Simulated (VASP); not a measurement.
Method: optB86b-vdW, VASP's PBE PAW potentials (set 64) (plane waves; VASP).

VASP input:

**INCAR**
```
SYSTEM = Dy
PREC = Accurate
ENCUT = 520
EDIFF = 1E-7
NELM = 100
ALGO = Normal
LREAL = .FALSE.
LASPH = .TRUE.
ISMEAR = 0
SIGMA = 0.05
GGA = MK
PARAM1 = 0.1234
PARAM2 = 1.0
LUSE_VDW = .TRUE.
AGGAC = 0.0
LMAXMIX = 6
LWAVE = .FALSE.
LCHARG = .FALSE.
LORBIT = 11
ICHARG = 11
```

**POSCAR**
```
Dy
1.0
  1.7873742845  -3.0958228759   0.0000000000
  1.7873742845   3.0958228759   0.0000000000
  0.0000000000   0.0000000000   5.5223296067
Dy
2
Direct
  0.3333330000   0.6666670000   0.2500000000
  0.6666670000   0.3333330000   0.7500000000
```

**KPOINTS**
```
k-points along high-symmetry lines
10
Line-mode
Reciprocal
  0.000000   0.000000   0.000000 ! GAMMA
  0.000000   0.500000   0.000000 ! M

  0.000000   0.500000   0.000000 ! M
 -0.333333   0.666667   0.000000 ! K

 -0.333333   0.666667   0.000000 ! K
  0.000000   0.000000   0.000000 ! GAMMA

  0.000000   0.000000   0.000000 ! GAMMA
  0.000000   0.000000   0.500000 ! A

  0.000000   0.000000   0.500000 ! A
  0.000000   0.500000   0.500000 ! L

  0.000000   0.500000   0.500000 ! L
 -0.333333   0.666667   0.500000 ! H

 -0.333333   0.666667   0.500000 ! H
  0.000000   0.000000   0.500000 ! A

  0.000000   0.500000   0.500000 ! L
  0.000000   0.500000   0.000000 ! M

 -0.333333   0.666667   0.500000 ! H
 -0.333333   0.666667   0.000000 ! K
```

POTCAR, in this order: Dy_3 (PBE.64 set). Program: vasp_std. Read from the step before: CHGCAR.

Output of the run:

OSZICAR:
```
       N       E                     dE             d eps       ncg     rms          rms(c)
DAV:   1     0.568747827031E+02    0.56875E+02   -0.89337E+03  2340   0.125E+03
DAV:   2    -0.808731128320E+00   -0.57684E+02   -0.56324E+02  2345   0.317E+02
DAV:   3    -0.433475254636E+01   -0.35260E+01   -0.32831E+01  3280   0.423E+01
DAV:   4    -0.446031641148E+01   -0.12556E+00   -0.12357E+00  2997   0.853E+00
DAV:   5    -0.446471969166E+01   -0.44033E-02   -0.43831E-02  3319   0.112E+00
DAV:   6    -0.446482697674E+01   -0.10729E-03   -0.10727E-03  3210   0.140E-01
DAV:   7    -0.446482851046E+01   -0.15337E-05   -0.15337E-05  3445   0.171E-02
DAV:   8    -0.446482853282E+01   -0.22355E-07   -0.22146E-07  2813   0.185E-03
   1 F= -.44648285E+01 E0= -.44613227E+01  d E =-.701171E-02
```

File OUTCAR:
```
 val. band max:        3.2963167096   @ k =   0.0000   0.5000   0.0556

 cond. band min:       3.3038799625   @ k =   0.0000   0.3889   0.5000



 k-point     1 :       0.0000    0.0000    0.0000
  band No.  band energies     occupation
      1     -20.4023      2.00000
      2     -19.7582      2.00000
      3     -19.7582      2.00000
      4     -19.6267      2.00000
      5     -19.6267      2.00000
      6     -19.5628      2.00000
      7      -1.9501      2.00000
      8       1.0086      2.00000
      9       4.7610      0.00000
     10       5.0161      0.00000
     11       5.0162      0.00000
     12       5.5421      0.00000
     13       5.7842      0.00000

 k-point     2 :       0.0000    0.0556    0.0000
  band No.  band energies     occupation
      1     -20.3948      2.00000
      2     -19.7730      2.00000
      3     -19.7634      2.00000
      4     -19.6427      2.00000
      5     -19.6284      2.00000
      6     -19.5667      2.00000
      7      -1.8733      2.00000
      8       1.0821      2.00000
      9       4.6500      0.00000
     10       4.8046      0.00000
     11       5.0885      0.00000
     12       5.6833      0.00000
     13       5.7258      0.00000

 k-point     3 :       0.0000    0.1111    0.0000
  band No.  band energies     occupation
      1     -20.3727      2.00000
      2     -19.8156      2.00000
      3     -19.7783      2.00000
      4     -19.6879      2.00000
      5     -19.6335      2.00000
      6     -19.5782      2.00000
      7      -1.6481      2.00000
      8       1.2923      2.00000
      9       4.3456      0.00000
     10       4.4140      0.00000
     11       5.3039      0.00000
     12       5.4550      0.00000
     13       5.9014      0.00000

 k-point     4 :       0.0000    0.1667    0.0000
  band No.  band energies     occupation
      1     -20.3374      2.00000
      2     -19.8811      2.00000
      3     -19.8004      2.00000
      4     -19.7554      2.00000
...
```

The 4f electrons are frozen in the core of the lanthanide potential, so the 4f levels and their magnetism are missing, and the run is not spin-polarised. Dy is a metal: the "val. band max" and "cond. band min" are only the sampled levels nearest the Fermi level, not the edges of a gap. The density is held fixed in this step, so its total energy and stress have no physical meaning.

The crystal is elemental Dy in the hcp structure. It was relaxed first.
